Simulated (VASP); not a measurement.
Method: PBE GGA, VASP's PBE PAW potentials (set 64) (plane waves; VASP).

The input files of a VASP run:

File KPOINTS:
```
Automatic
0
G
 6 6 6
```

**INCAR**
```
ALGO = Normal
EDIFF = 1E-6
ENCUT = 520
GGA = PE
ISMEAR = 0
LASPH = .True.
LCHARG = .False.
LMAXMIX = 4
LREAL = .False.
LWAVE = .True.
NELM = 100
PREC = Accurate
SIGMA = 0.05
SYSTEM = Ge
```

**POSCAR**
```
Ge
1
    0.0000000000     2.8503859511     2.8503859511
    2.8503859511     0.0000000000     2.8503859511
    2.8503859511     2.8503859511     0.0000000000
Ge
2
Direct
  0.0000000000   0.0000000000   0.0000000000
  0.2500000000   0.2500000000   0.2500000000
```

POTCAR, in this order: Ge_d (PBE.64 set). Program: vasp_std.

The run wrote:

File OSZICAR:
```
       N       E                     dE             d eps       ncg     rms          rms(c)
DAV:   1     0.162482954518E+03    0.16248E+03   -0.15405E+04   578   0.423E+03
DAV:   2     0.121787804078E+02   -0.15030E+03   -0.14800E+03   576   0.536E+02
DAV:   3    -0.841068009691E+01   -0.20589E+02   -0.20382E+02   638   0.148E+02
DAV:   4    -0.905634460031E+01   -0.64566E+00   -0.64421E+00   668   0.303E+01
DAV:   5    -0.906680302058E+01   -0.10458E-01   -0.10457E-01   650   0.392E+00    0.314E+00
DAV:   6    -0.901321536264E+01    0.53588E-01   -0.22779E-02   620   0.165E+00    0.188E+00
DAV:   7    -0.898170494448E+01    0.31510E-01   -0.57607E-02   620   0.238E+00    0.161E-01
DAV:   8    -0.898360150591E+01   -0.18966E-02   -0.70686E-03   674   0.129E+00    0.633E-02
DAV:   9    -0.898358734394E+01    0.14162E-04   -0.24974E-04   740   0.317E-01    0.194E-02
DAV:  10    -0.898361527774E+01   -0.27934E-04   -0.11759E-04   630   0.180E-01    0.661E-03
DAV:  11    -0.898361650173E+01   -0.12240E-05   -0.12957E-05   716   0.691E-02    0.174E-03
DAV:  12    -0.898361682527E+01   -0.32353E-06   -0.58026E-07   442   0.104E-02
   1 F= -.89836168E+01 E0= -.89834331E+01  d E =-.367534E-03
```

File OUTCAR:
```
------------------------ aborting loop because EDIFF is reached ----------------------------------------
  FORCE on cell =-STRESS in cart. coord.  units (eV):
  Direction    XX          YY          ZZ          XY          YZ          ZX
  --------------------------------------------------------------------------------------
  Total        0.5875494      0.5875494      0.5875494      0.0000000     -0.0000000      0.0000000
  in kB       20.3242221     20.3242221     20.3242221      0.0000000     -0.0000000      0.0000000
  external PRESSURE =      20.3242221 kB  Pullay stress =       0.0000000 kB
  volume of cell :       46.32
      direct lattice vectors                 reciprocal lattice vectors
     0.000000000  2.850385951  2.850385951    -0.175414842  0.175414842  0.175414842
     2.850385951  0.000000000  2.850385951     0.175414842 -0.175414842  0.175414842
     2.850385951  2.850385951  0.000000000     0.175414842  0.175414842 -0.175414842
 POSITION                                       TOTAL-FORCE (eV/Angst)
 -----------------------------------------------------------------------------------
      0.00000      0.00000      0.00000         0.000000      0.000000      0.000000
      1.42519      1.42519      1.42519        -0.000000     -0.000000     -0.000000
 -----------------------------------------------------------------------------------
    total drift:                                0.000000      0.000000      0.000000
  FREE ENERGIE OF THE ION-ELECTRON SYSTEM (eV)
  ---------------------------------------------------
  free  energy   TOTEN  =        -8.9836168253 eV

  energy  without entropy=       -8.9832492917  energy(sigma->0) =       -8.98343306
```
(Selected blocks of OUTCAR.)

The compound is Ge in the diamond structure. The cell is not relaxed at this level: the pressure of 20 kB shows that it is smaller than PBE's equilibrium cell. The k-mesh is coarse (spacing up to 0.32 per Å, 2π included), so the numbers may not be converged in it.
